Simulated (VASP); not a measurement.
These are PBE GGA, VASP's PBE PAW potentials (set 64) (plane waves; VASP) values and carry that method's errors.

Input for VASP

### POSCAR
```
LaScO3
1
    5.6642450000     0.0000000000     0.0000000000
    0.0000000000     7.9078060000     0.0000000000
    0.0000000000     0.0000000000     5.5486190000
La Sc O
4 4 12
Direct
  0.9553800000   0.2500000000   0.0114600000
  0.0446200000   0.7500000000   0.9885400000
  0.5446200000   0.7500000000   0.5114600000
  0.4553800000   0.2500000000   0.4885400000
  0.5000000000   0.0000000000   0.0000000000
  0.0000000000   0.0000000000   0.5000000000
  0.0000000000   0.5000000000   0.5000000000
  0.5000000000   0.5000000000   0.0000000000
  0.5337700000   0.2500000000   0.8994800000
  0.4662300000   0.7500000000   0.1005200000
  0.9662300000   0.7500000000   0.3994800000
  0.0337700000   0.2500000000   0.6005200000
  0.2962800000   0.9464800000   0.7036200000
  0.7037200000   0.0535200000   0.2963800000
  0.2037200000   0.0535200000   0.2036200000
  0.7962800000   0.9464800000   0.7963800000
  0.7962800000   0.5535200000   0.7963800000
  0.2037200000   0.4464800000   0.2036200000
  0.7037200000   0.4464800000   0.2963800000
  0.2962800000   0.5535200000   0.7036200000
```

### KPOINTS
```
Automatic mesh
0
Gamma
4 3 4
0 0 0
```

**INCAR**
```
ALGO=Normal
EDIFF=1E-6
ENCUT=360
GGA=PE
ISIF=2
ISMEAR=0
LASPH=.TRUE.
LCHARG=.FALSE.
LMAXMIX=6
LREAL=Auto
LWAVE=.FALSE.
NELM=100
PREC=Accurate
SIGMA=0.01
SYSTEM=LaScO3
```

POTCAR, in this order: La Sc_sv O (PBE.64 set). Program: vasp_std.

Output of the run:

**OSZICAR**
```
       N       E                     dE             d eps       ncg     rms          rms(c)
DAV:   1     0.270473731725E+04    0.27047E+04   -0.48958E+04  3504   0.192E+03
DAV:   2     0.751061107272E+03   -0.19537E+04   -0.18468E+04  4448   0.671E+02
DAV:   3     0.100301831774E+03   -0.65076E+03   -0.61835E+03  5616   0.361E+02
DAV:   4    -0.147995927423E+03   -0.24830E+03   -0.23716E+03  5928   0.176E+02
DAV:   5    -0.200004142725E+03   -0.52008E+02   -0.51744E+02  6672   0.747E+01    0.419E+01
DAV:   6    -0.172336774607E+03    0.27667E+02   -0.15940E+02  5864   0.638E+01    0.178E+01
DAV:   7    -0.174273915816E+03   -0.19371E+01   -0.25395E+01  6784   0.284E+01    0.975E+00
DAV:   8    -0.174603036618E+03   -0.32912E+00   -0.99653E+00  6832   0.139E+01    0.510E+00
DAV:   9    -0.174099945777E+03    0.50309E+00   -0.40631E+00  6176   0.918E+00    0.598E-01
DAV:  10    -0.174136796140E+03   -0.36850E-01   -0.39183E-01  6632   0.394E+00    0.927E-01
DAV:  11    -0.174132720789E+03    0.40754E-02   -0.93438E-02  6904   0.175E+00    0.342E-01
DAV:  12    -0.174135187298E+03   -0.24665E-02   -0.19664E-02  6832   0.970E-01    0.362E-01
DAV:  13    -0.174133937168E+03    0.12501E-02   -0.12757E-02  6504   0.638E-01    0.703E-02
DAV:  14    -0.174134200071E+03   -0.26290E-03   -0.27151E-03  6856   0.297E-01    0.640E-02
DAV:  15    -0.174134185458E+03    0.14613E-04   -0.94218E-04  6400   0.197E-01    0.292E-02
DAV:  16    -0.174134196990E+03   -0.11532E-04   -0.29071E-04  6904   0.877E-02    0.191E-02
DAV:  17    -0.174134189897E+03    0.70927E-05   -0.82774E-05  6536   0.579E-02    0.478E-03
DAV:  18    -0.174134191176E+03   -0.12786E-05   -0.13806E-05  5512   0.231E-02    0.257E-03
DAV:  19    -0.174134191259E+03   -0.83443E-07   -0.27428E-06  3328   0.130E-02
   1 F= -.17413419E+03 E0= -.17413419E+03  d E =-.754730E-23
```

**OUTCAR**
```
------------------------ aborting loop because EDIFF is reached ----------------------------------------
  FORCE on cell =-STRESS in cart. coord.  units (eV):
  Direction    XX          YY          ZZ          XY          YZ          ZX
  --------------------------------------------------------------------------------------
  Total        7.6236995      7.0921303      8.6081866      0.0000000      0.0000000      0.0000000
  in kB       49.1465925     45.7198026     55.4931420      0.0000000      0.0000000      0.0000000
  external PRESSURE =      50.1198457 kB  Pullay stress =       0.0000000 kB
  volume of cell :      248.53
      direct lattice vectors                 reciprocal lattice vectors
     5.664245000  0.000000000  0.000000000     0.176546036  0.000000000  0.000000000
     0.000000000  7.907806000  0.000000000     0.000000000  0.126457326  0.000000000
     0.000000000  0.000000000  5.548619000     0.000000000  0.000000000  0.180225025
  FREE ENERGIE OF THE ION-ELECTRON SYSTEM (eV)
  ---------------------------------------------------
  free  energy   TOTEN  =      -174.1341912591 eV

  energy  without entropy=     -174.1341912591  energy(sigma->0) =     -174.13419126
```
(Selected blocks of OUTCAR.)

At this cut-off the stress carries a Pulay error, which pulls relaxed volumes low.

The structure comes from a computed database's LaScO3 entry; how it stands against other phases isn't given here. The cell was not relaxed at this level. The run is one of a series of settings (ENCUT = 360 against the base run), some of them coarse on purpose.
